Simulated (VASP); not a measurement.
Level of theory: PBE GGA, VASP's PBE PAW potentials (set 64) (plane waves; VASP 6.6.1).

Gaps are without spin-orbit coupling.

Q: Order these relaxed crystals by band gap, smallest first: MgI2, P-3m1 (164); CsPbBr3, Pm-3m (221); PbTe, Fm-3m (225); AgI, F-43m (216).

A: PbTe, Fm-3m (225) (0.83 eV), AgI, F-43m (216) (1.34 eV), CsPbBr3, Pm-3m (221) (1.78 eV), MgI2, P-3m1 (164) (3.61 eV)
